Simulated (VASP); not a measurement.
# CaTlSnH (P1) in VASP: density of states with PBE

Aim: the density of states of CaTlSnH with PBE.

Everything below comes from runs of VASP 6.6.1. Logs are shortened: lines on timing, memory, paths and dates and some standing lists are left out, and cuts for length are marked.

**1. The crystal as given**

The typed cell holds 4 atoms: a = 4.483 Å, b = 4.465 Å, c = 5.100 Å, α = 90.57°, β = 91.36°, γ = 60.54°.

The cell was built by a generator and needn't be a form met in nature.

**2. Density of states, PBE**

Input file POSCAR:

```
CaTlSnH
1.0
    2.2638092300      3.8686526800     -0.0534209500
   -2.2464436200      3.8586264900     -0.0224049200
   -0.0351376600     -0.0495949900      5.0993121800
H Sn Tl Ca
1 1 1 1
Direct
    0.6695840000      0.6677680000      0.9642940000
    0.3450130000      0.3187510000      0.4465770000
    0.6563880000      0.6838200000      0.6244430000
    0.0181650000      0.9905370000      0.9966680000
```

Input file INCAR.step1:

```
SYSTEM = CaTlSnH
  PREC = Accurate
  ENCUT = 520
  EDIFF = 1E-6
  ISMEAR = 1
  SIGMA = 0.0484
  LREAL = .FALSE.
  LASPH = .TRUE.
  NELM = 100
  ALGO = Fast
  ISIF = 2
  LWAVE = .FALSE.
  LCHARG = .TRUE.
  GGA = PE
  NBANDS = 27
```

Input file KPOINTS.step1:

```
Automatic mesh
0
Gamma
  5 5 4
  0.5 0.5 0.5
```

Input file INCAR.step2:

```
SYSTEM = CaTlSnH
  PREC = Accurate
  ENCUT = 520
  EDIFF = 1E-6
  ISMEAR = -5
  SIGMA = 0.0484
  LREAL = .FALSE.
  LASPH = .TRUE.
  NELM = 100
  ALGO = Fast
  ISIF = 2
  LWAVE = .FALSE.
  LCHARG = .FALSE.
  GGA = PE
  LORBIT = 10
  NBANDS = 27
  NEDOS = 1001
  ICHARG = 11
```

Input file KPOINTS.step2:

```
regular mesh
0
G
  8 8 6
  0 0 0
```

Potentials or basis: VASP PAW PBE potentials, release 64 (H, Sn_d, Tl_d, Ca_sv).

Started as:

```bash
$ cat potpaw_PBE.64/H/POTCAR potpaw_PBE.64/Sn_d/POTCAR potpaw_PBE.64/Tl_d/POTCAR potpaw_PBE.64/Ca_sv/POTCAR > POTCAR
$ cp INCAR.step1 INCAR
$ cp KPOINTS.step1 KPOINTS
$ mpirun -np 1 vasp_std > vasp.out
$ cp INCAR.step2 INCAR
$ cp KPOINTS.step2 KPOINTS
$ mpirun -np 1 vasp_std > vasp.out
```

OUTCAR:

```text
SYSTEM = CaTlSnH
   PREC = Accurate
   ENCUT = 520
   EDIFF = 1E-6
   ISMEAR = -5
   LREAL = .FALSE.
   LASPH = .TRUE.
   NELM = 100
   ISIF = 2
   GGA = PE
   LORBIT = 10
   ICHARG = 11

 ion  position               nearest neighbor table
   1  0.670  0.668  0.964-   3 1.73
   2  0.345  0.319  0.447-   3 2.63   3 2.75   3 2.86   4 3.38
   3  0.656  0.684  0.624-   1 1.73   2 2.63   2 2.75   2 2.86   4 3.16   4 3.18   4 3.29
   4  0.018  0.991  0.997-   3 3.16   3 3.18   3 3.29   2 3.38

  LATTYP: Found a triclinic cell.
 ALAT       =     4.4649758463
 B/A-ratio  =     2.0549060136
 C/A-ratio  =     1.0101668616
 COS(alpha) =     0.0038418344
 COS(beta)  =     0.5011569035
 COS(gamma) =     0.7213845016

  Lattice vectors:

 A1 = (   2.2464436200,  -3.8586264900,   0.0224049200)
 A2 = (   0.0177720500,  -7.6776841800,  -5.0234863100)
 A3 = (   4.5102528500,   0.0100261900,  -0.0310160300)

Analysis of symmetry for initial positions (statically):
=====================================================================
 Subroutine PRICEL returns:
 Original cell was already a primitive cell.

 Routine SETGRP: Setting up the symmetry group for a
 triclinic supercell.

 Subroutine GETGRP returns: Found  1 space group operations
 (whereof  1 operations were pure point group operations)
 out of a pool of  2 trial point group operations.

The static configuration has the point symmetry C_1 .

Analysis of symmetry for dynamics (positions and initial velocities):
=====================================================================
 Subroutine PRICEL returns:
 Original cell was already a primitive cell.

 Routine SETGRP: Setting up the symmetry group for a
 triclinic supercell.

 Subroutine GETGRP returns: Found  1 space group operations
 (whereof  1 operations were pure point group operations)
 out of a pool of  2 trial point group operations.

The dynamic configuration has the point symmetry C_1 .

 Subroutine INISYM returns: Found  1 space group operations
 (whereof  1 operations are pure point group operations),
 and found     1 'primitive' translations

----------------------------------------------------------------------------------------

                                     Primitive cell

  volume of cell :      88.8475

  direct lattice vectors                    reciprocal lattice vectors
     2.263809230  3.868652680 -0.053420950     0.221449544  0.128941270  0.002779994
    -2.246443620  3.858626490 -0.022404920    -0.222007673  0.129907964 -0.000266319
[... 104 lines left out ...]
   EMIN   =  10.00;   EMAX   =-10.00  energy-range for DOS
   EFERMI =   0.00;   METHOD = LEGACY
   ISMEAR =    -5;   SIGMA  =   0.05  broadening in eV -4-tet -1-fermi 0-gaus
   EFERMI_NEDOS =   21; number of points for ismear=-14 and -15
   IALGO  =     68    algorithm
   IMIX   =      4    mixing-type and parameters
     AMIX     =   0.40;   BMIX     =  1.00
     AMIX_MAG =   1.60;   BMIX_MAG =  1.00
  volume/ion in A,a.u.               =      22.21       149.89
  Fermi-wavevector in a.u.,A,eV,Ry     =   1.233448  2.330880 20.699838  1.521395
  Thomas-Fermi vector in A             =   2.368178
   LORBIT       =     10    0 simple, 1 ext, 2 COOP (PROOUT), +10 PAW based schemes
   GGA     = PE    functional components
   LHFCALC =     F    Hartree Fock is set to
   AEXX    =    0.0000 exact exchange contribution
   IVDW    =     0    specifies the selected vdW correction
   LEPSILON=     F    determine dielectric tensor
   LRPA    =     F    only Hartree local field effects (RPA)
 non-spin polarized calculation
 RMM-DIIS sequential band-by-band and
 Fermi weights with tetrahedron method with Bloechl corrections
  energy-cutoff  :      520.00
  volume of cell :       88.85
 maximum number of plane-waves:      2416
 NGX is ok and might be reduce to    36

 number of electron      38.0000004 magnetization

 Free energy of the ion-electron system (eV)
  ---------------------------------------------------
  ext. energy  EPLUGINS =         0.00000000
  ---------------------------------------------------
  free energy    TOTEN  =       -11.35589208 eV

  energy without entropy =      -11.35589208  energy(sigma->0) =      -11.35589208

 E-fermi :   6.4062     XC(G=0):  -9.6378

 val. band max:        6.5501987703   @ k =  -0.0000  -0.0000   0.5000
 cond. band min:       6.3287135705   @ k =  -0.3750  -0.3750   0.1667
 fundamental gap:     -0.2214851997
 Fermi energy:         6.4062290372

 k-point     1 :       0.0000    0.0000    0.0000
  band No.  band energies     occupation
      1     -36.0707      2.00000
      2     -17.1163      2.00000
      3     -17.0559      2.00000
      4     -17.0477      2.00000
      5     -15.3895      2.00000
      6     -15.3654      2.00000
[... 709 lines left out ...]
     26      10.4461      0.00000
     27      11.0466      0.00000

 [... further k-points ...]

------------------------ aborting loop because EDIFF is reached ----------------------------------------

  FORCE on cell =-STRESS in cart. coord.  units (eV):
  Direction    XX          YY          ZZ          XY          YZ          ZX
  --------------------------------------------------------------------------------------
  -------------------------------------------------------------------------------------
  Total        3.9381952      3.7900151      4.3427166     -1.2244853     -0.0195119      1.0458419
  in kB       71.0170772     68.3449600     78.3117705    -22.0810200     -0.3518565     18.8595615
  external PRESSURE =      72.5579359 kB  Pullay stress =       0.0000000 kB

 VOLUME and BASIS-vectors are now :
 -----------------------------------------------------------------------------
  energy-cutoff  :      520.00
  volume of cell :       88.85
      direct lattice vectors                 reciprocal lattice vectors
     2.263809230  3.868652680 -0.053420950     0.221449544  0.128941270  0.002779994
    -2.246443620  3.858626490 -0.022404920    -0.222007673  0.129907964 -0.000266319
    -0.035137660 -0.049594990  5.099312180     0.001344491  0.001921581  0.196132833

 POSITION                                       TOTAL-FORCE (eV/Angst)
 -----------------------------------------------------------------------------------
     -0.01818      5.11923      4.86651         0.093985     -0.013782      1.826085
      0.04930      2.54253      2.25166        -1.217495      0.266309     -1.123339
     -0.07217      5.14697      3.13384         1.250811     -0.260500     -1.117789
     -2.21908      3.84296      5.05916        -0.127302      0.007974      0.415042
 -----------------------------------------------------------------------------------
    total drift:                                0.001054     -0.004248     -0.004187

  FREE ENERGIE OF THE ION-ELECTRON SYSTEM (eV)
  ---------------------------------------------------
  free  energy   TOTEN  =       -11.3558920757 eV

  energy  without entropy=      -11.3558920757  energy(sigma->0) =      -11.35589208

 total charge

# of ion       s       p       d       tot
------------------------------------------
    1        0.529   0.014   0.000   0.544
    2        1.165   1.293   9.962  12.419
    3        1.034   0.899   9.636  11.569
    4        2.026   5.832   0.246   8.104
--------------------------------------------------
tot          4.754   8.038  19.844  32.636
```

OUTCAR.step1:

```text
SYSTEM = CaTlSnH
   PREC = Accurate
   ENCUT = 520
   EDIFF = 1E-6
   ISMEAR = 1
   LREAL = .FALSE.
   LASPH = .TRUE.
   NELM = 100
[... 955 lines left out ...]
      0.04930      2.54253      2.25166        -1.230212      0.272802     -1.110665
     -0.07217      5.14697      3.13384         1.265514     -0.276836     -1.132334
     -2.21908      3.84296      5.05916        -0.126310      0.015015      0.414424
 -----------------------------------------------------------------------------------
    total drift:                                0.000289      0.000306     -0.000319

  FREE ENERGIE OF THE ION-ELECTRON SYSTEM (eV)
  ---------------------------------------------------
  free  energy   TOTEN  =       -11.3703132975 eV

  energy  without entropy=      -11.3703694212  energy(sigma->0) =      -11.37033201
```

It took 16 min on 1 thread of Intel Xeon Platinum 8488C (Sapphire Rapids), shared host; peak memory 0.62 GiB.

Results:

```
Valence electrons inside the program's atomic spheres : H 0.54; Sn 12.42; Tl 11.57; Ca 8.10
```

States per cell in windows of 0.5 eV (zero at the Fermi level; states under -8 eV left out):
```
from (eV)  total  Ca4_d  Sn2_p  Tl3_p  Sn2_s  Tl3_s  H1_s
     -8.0   0.03   0.00   0.00   0.00   0.01   0.00  0.00
     -7.5   0.65   0.00   0.01   0.04   0.26   0.04  0.02
     -7.0   0.88   0.01   0.02   0.07   0.25   0.07  0.07
     -6.5   0.29   0.00   0.01   0.02   0.08   0.02  0.03
     -6.0   0.15   0.00   0.00   0.01   0.04   0.01  0.02
     -5.5   0.02   0.00   0.00   0.00   0.00   0.00  0.00
     -5.0   0.41   0.01   0.05   0.05   0.01   0.02  0.04
     -4.5   0.52   0.01   0.07   0.07   0.01   0.03  0.04
     -4.0   0.62   0.01   0.09   0.09   0.01   0.03  0.05
     -3.5   0.54   0.01   0.09   0.08   0.01   0.03  0.03
     -3.0   0.71   0.02   0.14   0.09   0.02   0.03  0.02
     -2.5   0.99   0.04   0.22   0.10   0.02   0.02  0.02
     -2.0   1.42   0.08   0.33   0.13   0.02   0.02  0.04
     -1.5   0.53   0.03   0.12   0.06   0.01   0.01  0.02
     -1.0   0.20   0.01   0.05   0.03   0.00   0.00  0.01
     -0.5   0.03   0.00   0.01   0.00   0.00   0.00  0.00
      0.0   0.23   0.03   0.01   0.01   0.01   0.02  0.00
      0.5   1.48   0.26   0.09   0.06   0.06   0.09  0.02
      1.0   1.23   0.31   0.06   0.05   0.04   0.03  0.01
      1.5   2.00   0.73   0.07   0.06   0.05   0.04  0.01
      2.0   2.68   1.18   0.10   0.08   0.05   0.03  0.01
      2.5   2.53   1.34   0.11   0.06   0.02   0.02  0.01
      3.0   1.87   0.91   0.11   0.05   0.02   0.03  0.01
      3.5   0.69   0.25   0.05   0.04   0.01   0.01  0.02
      4.0   1.62   0.65   0.17   0.05   0.01   0.04  0.04
      4.5   1.12   0.29   0.11   0.06   0.01   0.02  0.03
      5.0   0.51   0.13   0.04   0.03   0.01   0.01  0.01
      5.5   0.07   0.01   0.01   0.00   0.00   0.00  0.00
      6.0   0.00   0.00   0.00   0.00   0.00   0.00  0.00
      6.5   0.00   0.00   0.00   0.00   0.00   0.00  0.00
      7.0   0.00   0.00   0.00   0.00   0.00   0.00  0.00
      7.5   0.00   0.00   0.00   0.00   0.00   0.00  0.00
```

Caveat: tetrahedron occupations give inexact forces and stress in metals. The run has no spin-orbit coupling, so splittings on Tl are missing.
